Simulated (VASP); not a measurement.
# From one sheet to two: 1T-CdCl2 monolayer, part 4 of 6

What are the lattice, gap and band positions of 1T-CdCl2 monolayer, and what does a second sheet change?

VASP 6.6.1, plane waves and PAW; the level of theory is named at each step.

So far, gap on the k-mesh (eV): step 2 (relaxing the monolayer) 3.89; step 3 (a second relaxation) 3.89; step 5 (the slab in a field, field -0.1) 3.88.

### Step 6. The slab in a field, field 0.1

Level of this step: optB86b-vdW; plane waves and PAW (Cd, Cl) (VASP).

Contents of INCAR:

```
SYSTEM = CdCl2
PREC = Normal
ENCUT = 360
EDIFF = 1E-06
NELM = 120
ISMEAR = 0
SIGMA = 0.03
LREAL = .FALSE.
ALGO = Fast
GGA = MK
AGGAC = 0
LUSE_VDW = .TRUE.
PARAM1 = 0.1234
PARAM2 = 1
LASPH = .TRUE.
NBANDS = 19
LORBIT = 11
LWAVE = .FALSE.
LCHARG = .FALSE.
KPAR = 4
IDIPOL = 3
LDIPOL = .TRUE.
DIPOL = 0.5 0.5 0.5
EFIELD = 0.1
```

Contents of POSCAR:

```
CdCl2
1.0
    3.8153880003      0.0000000000      0.0000000000
   -1.9076940002      3.3042229336      0.0000000000
    0.0000000000      0.0000000000     22.0000000000
Cd Cl
1 2
Direct
    0.0000000000      0.0000000000      0.5000000000
    0.3333333333      0.6666666667      0.4329108647
    0.6666666667      0.3333333333      0.5670891353
```

Contents of KPOINTS:

```
Automatic mesh
0
Gamma
9 9 1
0 0 0
```

PAW data sets: Cd and Cl (PBE family, release 64).

Run with:

```console
$ mpirun -np 4 vasp_std
```

What it wrote:

```text
[... set-up lines as in an earlier step ...]
 entering main loop
       N       E                     dE             d eps       ncg     rms          rms(c)
DAV:   1     0.203742448376E+03    0.20374E+03   -0.79149E+03   472   0.756E+02
DAV:   2     0.231984991832E+02   -0.18054E+03   -0.17501E+03   619   0.210E+02
DAV:   3    -0.112004509052E+01   -0.24319E+02   -0.24228E+02   524   0.842E+01
DAV:   4    -0.165153464594E+01   -0.53149E+00   -0.53109E+00   575   0.136E+01
[...]
RMM:  20    -0.101584630328E+01   -0.17087E-05   -0.42449E-07   416   0.346E-03    0.145E-03
RMM:  21    -0.101585271469E+01   -0.64114E-05   -0.42101E-07   429   0.553E-03    0.367E-04
RMM:  22    -0.101585302300E+01   -0.30832E-06   -0.52385E-08   318   0.168E-03
   1 F= -.10158530E+01 E0= -.10158530E+01  d E =-.651690E-11
```

The job ended after 87 s (4 MPI ranks of AMD EPYC 7R43, shared host; peak memory 1.5 GiB).

OUTCAR, selected parts (step 6):

```text
  Total        0.0169737      0.0169737     -0.1962180     -0.0000000      0.0000000      0.0000000
  in kB        0.0980520      0.0980520     -1.1334928     -0.0000000      0.0000000      0.0000000
  external PRESSURE =      -0.3124629 kB  Pullay stress =       0.0000000 kB

 POSITION                                       TOTAL-FORCE (eV/Angst)
 -----------------------------------------------------------------------------------
      0.00000      0.00000     11.00000         0.000000     -0.000000     -0.050982
     -0.00000      2.20282      9.52404        -0.000000      0.000000      0.038467
      1.90769      1.10141     12.47596        -0.000000      0.000000      0.012515
 -----------------------------------------------------------------------------------
    total drift:                                0.000000      0.000000      0.000100

  FREE ENERGIE OF THE ION-ELECTRON SYSTEM (eV)
  ---------------------------------------------------
  free  energy   TOTEN  =        -1.0158530230 eV

  energy  without entropy=       -1.0158530230  energy(sigma->0) =       -1.01585302

[... 2 parts as in an earlier step ...]

[... 1 further part left out ...]
[key lines of the parts left out:]
E-fermi :  -5.8917
```

Numbers from this step:

- Fermi energy: -5.892 eV
- dipole moment: 0, 0, 0.02836 e·Å

Energy at zero smearing: -1.01585 eV.

### Step 7. With spin-orbit coupling

This step: optB86b-vdW, spin-orbit coupling; plane waves and PAW (Cd, Cl) (VASP 6.6.1).

For heavy elements spin-orbit coupling shifts the highest filled levels.

Edit INCAR of step 6 so:

```diff
@@ -15,4 +15,7 @@
 LASPH = .TRUE.
-NBANDS = 19
-LORBIT = 11
+LNONCOLLINEAR = .TRUE.
+MAGMOM = 0 0 0 0 0 0 0 0 0
+NBANDS = 38
+GGA_COMPAT = .FALSE.
+LSORBIT = .TRUE.
 LWAVE = .FALSE.
@@ -23,2 +26 @@
 DIPOL = 0.5 0.5 0.5
-EFIELD = 0.1
```

POSCAR is that of step 6.

KPOINTS is that of step 6.

Contents of KPOINTS_OPT:

```
Line mode
14
Line-mode
Reciprocal
  0.00000000   0.00000000   0.00000000 GAMMA
  0.50000000   0.00000000   0.00000000 M

  0.50000000   0.00000000   0.00000000 M
  0.33333333   0.33333333   0.00000000 K

  0.33333333   0.33333333   0.00000000 K
  0.00000000   0.00000000   0.00000000 GAMMA
```

Run with:

```console
$ mpirun -np 4 vasp_ncl
```

What it wrote:

```text
[... set-up lines as in an earlier step ...]
 entering main loop
       N       E                     dE             d eps       ncg     rms          rms(c)
DAV:   1     0.200313890879E+03    0.20031E+03   -0.78733E+03   944   0.768E+02
DAV:   2     0.260933068077E+02   -0.17422E+03   -0.16599E+03  1254   0.211E+02
DAV:   3    -0.990902556847E+00   -0.27084E+02   -0.26895E+02  1064   0.834E+01
DAV:   4    -0.166945584065E+01   -0.67855E+00   -0.67747E+00  1076   0.150E+01
DAV:   5    -0.168234205303E+01   -0.12886E-01   -0.12883E-01  1186   0.201E+00    0.785E+00
RMM:   6    -0.108278387944E+01    0.59956E+00   -0.11515E+00   972   0.561E+00    0.675E+00
RMM:   7    -0.104892695353E+01    0.33857E-01   -0.51600E-01  1088   0.333E+00    0.225E+00
RMM:   8    -0.103863221696E+01    0.10295E-01   -0.41196E-02  1128   0.130E+00    0.805E-01
RMM:   9    -0.103993432888E+01   -0.13021E-02   -0.10956E-02  1144   0.638E-01    0.242E-01
RMM:  10    -0.104041016672E+01   -0.47584E-03   -0.14527E-03  1157   0.261E-01    0.118E-01
RMM:  11    -0.104111883349E+01   -0.70867E-03   -0.81708E-04  1125   0.158E-01    0.510E-02
RMM:  12    -0.104200401858E+01   -0.88519E-03   -0.51471E-04  1152   0.134E-01    0.260E-02
RMM:  13    -0.104210738872E+01   -0.10337E-03   -0.12083E-04  1151   0.560E-02    0.120E-02
RMM:  14    -0.104268323817E+01   -0.57585E-03   -0.30931E-04  1199   0.746E-02    0.106E-02
RMM:  15    -0.104298489436E+01   -0.30166E-03   -0.27246E-04  1232   0.536E-02    0.772E-03
RMM:  16    -0.104301467167E+01   -0.29777E-04   -0.24430E-05  1089   0.202E-02    0.400E-03
RMM:  17    -0.104306243787E+01   -0.47766E-04   -0.19999E-05  1025   0.181E-02    0.283E-03
RMM:  18    -0.104308734778E+01   -0.24910E-04   -0.59628E-06   995   0.121E-02    0.177E-03
RMM:  19    -0.104312897383E+01   -0.41626E-04   -0.68778E-06  1047   0.176E-02    0.698E-04
RMM:  20    -0.104313329166E+01   -0.43178E-05   -0.86094E-07   925   0.539E-03    0.557E-04
RMM:  21    -0.104313860401E+01   -0.53124E-05   -0.43709E-07   876   0.586E-03    0.462E-04
RMM:  22    -0.104314113663E+01   -0.25326E-05   -0.31201E-07   874   0.482E-03    0.133E-04
RMM:  23    -0.104314118263E+01   -0.46003E-07   -0.41134E-08   708   0.140E-03
   1 F= -.10431412E+01 E0= -.10431412E+01  d E =-.108418E-12  mag=     0.0000    -0.0000    -0.0000
 Start KPOINTS_OPT (optional k-point list driver)
k-point batch [1-12\42]
       N       E                     dE             ncg
DAV:   1    -0.104123912628E+04   -0.37699E+04      984
DAV:   2    -0.309013433319E+04   -0.20489E+04     1280
DAV:   3    -0.340146599747E+04   -0.31133E+03     1076
DAV:   4    -0.340897092659E+04   -0.75049E+01     1052
DAV:   5    -0.340914350085E+04   -0.17257E+00     1160
DAV:   6    -0.340914880645E+04   -0.53056E-02     1130
DAV:   7    -0.340914905049E+04   -0.24404E-03     1190
DAV:   8    -0.340914905981E+04   -0.93159E-05     1122
DAV:   9    -0.340914906025E+04   -0.44335E-06      808
[...]
k-point batch [37-42\42]
       N       E                     dE             ncg
DAV:   1     0.252597977835E+04   -0.95056E+03      520
DAV:   2     0.154003255429E+04   -0.98595E+03      614
DAV:   3     0.137926902921E+04   -0.16076E+03      552
DAV:   4     0.137556342545E+04   -0.37056E+01      504
DAV:   5     0.137547408910E+04   -0.89336E-01      596
DAV:   6     0.137547215627E+04   -0.19328E-02      554
DAV:   7     0.137547206832E+04   -0.87947E-04      618
DAV:   8     0.137547206476E+04   -0.35614E-05      546
DAV:   9     0.137547206459E+04   -0.17772E-06      386
```

It took 4.3 min on 4 MPI ranks; peak memory 2.6 GiB; 17 min of CPU time.

Parts of OUTCAR (step 7):

```text
   k-points           NKPTS =     12   k-points in BZ     NKDIM =     12   number of bands    NBANDS=     38

   NELECT =      26.0000    total number of electrons

 E-fermi :  -5.8535

 k-point     1 :       0.0000    0.0000    0.0000
  band No.  band energies     occupation
    ...
     22      -6.4985      1.00000
     23      -6.0440      1.00000
     24      -6.0440      1.00000
     25      -5.9923      1.00000
     26      -5.9923      1.00000
     27      -2.1326      0.00000
     28      -2.1326      0.00000
     29       0.1989      0.00000
     30       0.1989      0.00000
     31       1.1353      0.00000
    ...

Total vdW correction in eV:      5.4739364

  Total        0.0047221      0.0047221     -0.2030958     -0.0000000      0.0000000      0.0000000
  in kB        0.0272781      0.0272781     -1.1732234     -0.0000000      0.0000000      0.0000000
  external PRESSURE =      -0.3728891 kB  Pullay stress =       0.0000000 kB

 POSITION                                       TOTAL-FORCE (eV/Angst)
 -----------------------------------------------------------------------------------
      0.00000      0.00000     11.00000        -0.000000      0.000000      0.000000
     -0.00000      2.20282      9.52404        -0.000000     -0.000000      0.015196
      1.90769      1.10141     12.47596         0.000000      0.000000     -0.015196
 -----------------------------------------------------------------------------------
    total drift:                                0.000000      0.000000      0.000000

  FREE ENERGIE OF THE ION-ELECTRON SYSTEM (eV)
  ---------------------------------------------------
  free  energy   TOTEN  =        -1.0431411826 eV

  energy  without entropy=       -1.0431411826  energy(sigma->0) =       -1.04314118

Total vdW correction in eV:      5.4739366

 vacuum level on the upper side and lower side of the slab         1.581         1.581

 Spin-Orbit-Coupling matrix elements
 Ion:    1  E_soc:     -0.0505806
 Ion:    2  E_soc:     -0.0034333
 Ion:    3  E_soc:     -0.0034333

[... 8 parts as in an earlier step ...]

[... 8 further parts left out ...]
```

This step gave:

```
electronic cycles                 : 23
free energy (TOTEN)               : -1.043 eV
Fermi energy                      : -5.854 eV
least gap on mesh and path        : 3.860 eV
least direct gap on mesh and path : 3.860 eV
dipole moment                     : 0, 0, 0 e·Å
```

On-site spin-orbit energy by atom:

```csv
atom,on-site spin-orbit energy (eV)
Cd1,-0.0506
Cl2,-0.0034
Cl3,-0.0034
```

The electronic bands at the labelled points (eV, zero at the valence-band top; v1 is the highest filled band, c1 the lowest empty one):

```csv
point,v4,v3,v2,v1,c1,c2,c3,c4
Γ,-0.05,-0.05,0.00,0.00,3.86,3.86,6.19,6.19
0.46 of the way,-0.51,-0.51,-0.08,-0.08,4.76,4.76,7.03,7.03
M,-0.26,-0.26,-0.12,-0.12,4.68,4.68,6.97,6.97
0.46 of the way,-0.35,-0.35,-0.25,-0.25,4.95,4.95,7.50,7.50
K,-0.39,-0.39,-0.36,-0.36,5.21,5.21,8.28,8.28
0.54 of the way,-0.35,-0.35,-0.31,-0.31,4.93,4.93,7.48,7.48
Γ,-0.05,-0.05,0.00,0.00,3.86,3.86,6.19,6.19
```

On this path the gap is direct, 3.86 eV, with the valence top at Γ and the conduction bottom at Γ.

### Step 8. A rigid stacking

This step: optB86b-vdW; plane waves and PAW (Cd, Cl) (VASP 6.6.1).

System of this step: bilayer of 1T-CdCl2 monolayer. The cell holds 6 atoms: 2 Cd and 4 Cl. Cell: a = 3.815 Å, b = 3.815 Å, c = 26.004 Å, α = 90.0°, β = 90.0°, γ = 120.0°. upper sheet same orientation, shifted by (0.00, 0.00). Vacuum lies along c.

Two rigid sheets are set at a typed distance in several high-symmetry stackings, to find where to start. The upper sheet is shifted or turned in the plane and never flipped over.

Contents of INCAR:

```
SYSTEM = CdCl2
PREC = Normal
ENCUT = 360
EDIFF = 1E-05
NELM = 120
ISMEAR = 0
SIGMA = 0.03
LREAL = .FALSE.
ALGO = Fast
GGA = MK
AGGAC = 0
LUSE_VDW = .TRUE.
PARAM1 = 0.1234
PARAM2 = 1
LASPH = .TRUE.
NBANDS = 32
LORBIT = 11
LWAVE = .FALSE.
LCHARG = .FALSE.
KPAR = 4
IDIPOL = 3
LDIPOL = .TRUE.
DIPOL = 0.5 0.5 0.5
```

Contents of POSCAR:

```
CdCl2
1.0
    3.8153880003      0.0000000000      0.0000000000
   -1.9076940002      3.3042229336      0.0000000000
    0.0000000000      0.0000000000     26.0038439064
Cd Cl
2 4
Direct
    0.0000000000      0.0000000000      0.3836340900
    0.0000000000      0.0000000000      0.6163659100
    0.3333333300      0.6666666700      0.3268747500
    0.6666666700      0.3333333300      0.4403934300
    0.3333333300      0.6666666700      0.5596065700
    0.6666666700      0.3333333300      0.6731252500
```

KPOINTS is that of step 7.

Run with:

```console
$ mpirun -np 4 vasp_std
```

What it wrote:

```text
[banner, memory and clock lines left out]
running    4 mpi-ranks, on    1 nodes
 distrk:  each k-point on    1 cores,    4 groups
 distr:  one band on    1 cores,    1 groups

 POSCAR found type information on POSCAR CdCl
 POSCAR found :  2 types and       6 ions
 [... a notice as in an earlier step ...]

 [... a notice as in an earlier step ...]

 LDA part: xc-table for (Slater+PW92), standard interpolation
 POSCAR, INCAR and KPOINTS ok, starting setup
 FFT: planning ... GRIDC
 FFT: planning ... GRID_SOFT
 FFT: planning ... GRID
 WAVECAR not read
 entering main loop
       N       E                     dE             d eps       ncg     rms          rms(c)
DAV:   1     0.398294191199E+03    0.39829E+03   -0.18210E+04   776   0.987E+02
DAV:   2     0.395517334833E+02   -0.35874E+03   -0.34898E+03  1048   0.274E+02
DAV:   3    -0.264821304269E+01   -0.42200E+02   -0.42012E+02   856   0.936E+01
DAV:   4    -0.347712134622E+01   -0.82891E+00   -0.82733E+00   928   0.146E+01
DAV:   5    -0.349603327785E+01   -0.18912E-01   -0.18909E-01   912   0.222E+00    0.110E+01
RMM:   6    -0.229792361463E+01    0.11981E+01   -0.25228E+00   801   0.681E+00    0.946E+00
RMM:   7    -0.223921237776E+01    0.58711E-01   -0.12673E+00   849   0.417E+00    0.311E+00
RMM:   8    -0.221532514752E+01    0.23887E-01   -0.10310E-01   868   0.166E+00    0.111E+00
RMM:   9    -0.221818184362E+01   -0.28567E-02   -0.32128E-02   884   0.910E-01    0.343E-01
RMM:  10    -0.221822916965E+01   -0.47326E-04   -0.33258E-03   899   0.356E-01    0.169E-01
RMM:  11    -0.221978742702E+01   -0.15583E-02   -0.28091E-03   871   0.302E-01    0.165E-01
RMM:  12    -0.221979330524E+01   -0.58782E-05   -0.59370E-04   900   0.148E-01    0.501E-02
RMM:  13    -0.221991599101E+01   -0.12269E-03   -0.20697E-04   865   0.690E-02    0.172E-02
RMM:  14    -0.222033778153E+01   -0.42179E-03   -0.18195E-04   737   0.488E-02    0.109E-02
RMM:  15    -0.222061858739E+01   -0.28081E-03   -0.24599E-04   847   0.519E-02    0.249E-02
RMM:  16    -0.222065289258E+01   -0.34305E-04   -0.21210E-05   628   0.212E-02    0.131E-02
RMM:  17    -0.222068015513E+01   -0.27263E-04   -0.20143E-05   625   0.165E-02    0.318E-03
RMM:  18    -0.222069814415E+01   -0.17989E-04   -0.67250E-06   562   0.151E-02    0.301E-03
RMM:  19    -0.222070932505E+01   -0.11181E-04   -0.25093E-06   524   0.917E-03    0.603E-04
RMM:  20    -0.222071294657E+01   -0.36215E-05   -0.65071E-07   304   0.387E-03
   1 F= -.22207129E+01 E0= -.22207129E+01  d E =-.285709E-21
```

Wall time 98 s (4 MPI ranks); peak memory 1.7 GiB; 6.4 min of CPU time.

Parts of OUTCAR (step 8):

```text
   k-points           NKPTS =     12   k-points in BZ     NKDIM =     12   number of bands    NBANDS=     32

   ENCUT  =  360.0 eV  26.46 Ry    5.14 a.u.   5.90  5.90 40.23*2*pi/ulx,y,z

   NELECT =      52.0000    total number of electrons

 E-fermi :  -4.3954

 k-point     1 :       0.0000    0.0000    0.0000
  band No.  band energies     occupation
    ...
     22      -5.0879      2.00000
     23      -4.6355      2.00000
     24      -4.6355      2.00000
     25      -4.5894      2.00000
     26      -4.5894      2.00000
     27      -0.9098      0.00000
     28      -0.4262      0.00000
     29       1.6181      0.00000
     30       1.7170      0.00000
     31       2.6473      0.00000
    ...

Total vdW correction in eV:     10.6517249

  Total        0.0492426      0.0492426     -0.5771861     -0.0000000      0.0000000      0.0000000
  in kB        0.2406609      0.2406609     -2.8208557     -0.0000000      0.0000000      0.0000000
  external PRESSURE =      -0.7798446 kB  Pullay stress =       0.0000000 kB

 POSITION                                       TOTAL-FORCE (eV/Angst)
 -----------------------------------------------------------------------------------
      0.00000      0.00000      9.97596        -0.000000      0.000000      0.015619
      0.00000      0.00000     16.02788        -0.000000     -0.000000     -0.015619
     -0.00000      2.20282      8.50000         0.000000     -0.000000      0.011594
      1.90769      1.10141     11.45192        -0.000000     -0.000000      0.016595
     -0.00000      2.20282     14.55192        -0.000000      0.000000     -0.016595
      1.90769      1.10141     17.50384         0.000000      0.000000     -0.011594
 -----------------------------------------------------------------------------------
    total drift:                                0.000000      0.000000      0.000000

  FREE ENERGIE OF THE ION-ELECTRON SYSTEM (eV)
  ---------------------------------------------------
  free  energy   TOTEN  =        -2.2207129466 eV

  energy  without entropy=       -2.2207129466  energy(sigma->0) =       -2.22071295

Total vdW correction in eV:     10.6517606

 vacuum level on the upper side and lower side of the slab         3.428         3.428

[... 2 parts as in an earlier step ...]

[... 14 further parts left out ...]
```

This step gave:

- electronic cycles: 20
- electrons: 52
- free energy (TOTEN): -2.221 eV
- Fermi energy: -4.395 eV
- gap on the k-mesh: 3.680 eV
- least direct gap on the k-mesh: 3.680 eV

Energy at zero smearing: -2.22071 eV.

### Step 9. A rigid stacking

INCAR is that of step 8.

Contents of POSCAR:

```
CdCl2
1.0
    3.8153880003      0.0000000000      0.0000000000
   -1.9076940002      3.3042229336      0.0000000000
    0.0000000000      0.0000000000     26.0038439064
Cd Cl
2 4
Direct
    0.0000000000      0.0000000000      0.3836340900
    0.3333333300      0.6666666700      0.6163659100
    0.3333333300      0.6666666700      0.3268747500
    0.6666666700      0.3333333300      0.4403934300
    0.6666666700      0.3333333300      0.5596065700
    0.0000000000      1.0000000000      0.6731252500
```

KPOINTS is that of step 8.

Run with:

```console
$ mpirun -np 4 vasp_std
```

What it wrote:

```text
[... set-up lines as in an earlier step ...]
 entering main loop
       N       E                     dE             d eps       ncg     rms          rms(c)
DAV:   1     0.400239689945E+03    0.40024E+03   -0.18164E+04   768   0.987E+02
DAV:   2     0.406805194399E+02   -0.35956E+03   -0.35003E+03  1040   0.274E+02
DAV:   3    -0.246576417969E+01   -0.43146E+02   -0.42936E+02   848   0.943E+01
DAV:   5    -0.336983928156E+01   -0.19839E-01   -0.19837E-01   904   0.228E+00    0.111E+01
[...]
RMM:  18    -0.209418602315E+01   -0.16599E-04   -0.30064E-06   542   0.969E-03    0.302E-03
RMM:  19    -0.209420171236E+01   -0.15689E-04   -0.44016E-06   562   0.951E-03    0.279E-03
RMM:  20    -0.209420298145E+01   -0.12691E-05   -0.88878E-07   324   0.389E-03
   1 F= -.20942030E+01 E0= -.20942030E+01  d E =-.469486E-21
```

Wall time 97 s (4 MPI ranks); peak memory 1.7 GiB; 6.4 min of CPU time.

From OUTCAR (step 9):

```text
  Total       -0.0499725     -0.0499725      0.8585210      0.0000000      0.0000000      0.0000000
  in kB       -0.2442285     -0.2442285      4.1958111      0.0000000      0.0000000      0.0000000
  external PRESSURE =       1.2357847 kB  Pullay stress =       0.0000000 kB

 POSITION                                       TOTAL-FORCE (eV/Angst)
 -----------------------------------------------------------------------------------
      0.00000      0.00000      9.97596        -0.000000      0.000000     -0.021158
     -0.00000      2.20282     16.02788         0.000000      0.000000      0.021158
     -0.00000      2.20282      8.50000         0.000000     -0.000000      0.005976
      1.90769      1.10141     11.45192         0.000000     -0.000000     -0.360531
      1.90769      1.10141     14.55192        -0.000000      0.000000      0.360531
      0.00000      0.00000     17.50384        -0.000000      0.000000     -0.005976
 -----------------------------------------------------------------------------------
    total drift:                               -0.000013      0.000007     -0.000009

  FREE ENERGIE OF THE ION-ELECTRON SYSTEM (eV)
  ---------------------------------------------------
  free  energy   TOTEN  =        -2.0942029814 eV

  energy  without entropy=       -2.0942029814  energy(sigma->0) =       -2.09420298

[... 2 parts as in an earlier step ...]

[... 1 further part left out ...]
[key lines of the parts left out:]
E-fermi :  -4.2509
```

Energy at zero smearing: -2.09420 eV.

(Part 4 of 6 ends here.)

[Lines on the potential files, build, host, timing and source positions are cut from VASP's logs without a mark.]

[Logs are printed without paths, hosts, clocks, repeated set-up lines and the standing remarks that a program may print on its own settings, such as how far it seeks lower states.]

[Hosts, paths, dates, database ids (printed as entryN), source tags and the programs' standing remarks are cut or masked in the printed files.]

[Runs that stopped without an error message from VASP are left out.]

[In band tables of VASP the shares of atoms and orbitals are scaled to a sum of 1 inside the atoms' spheres.]

[VASP counts the dipole in electrons times Å, so a positive number points the physical dipole along −c.]
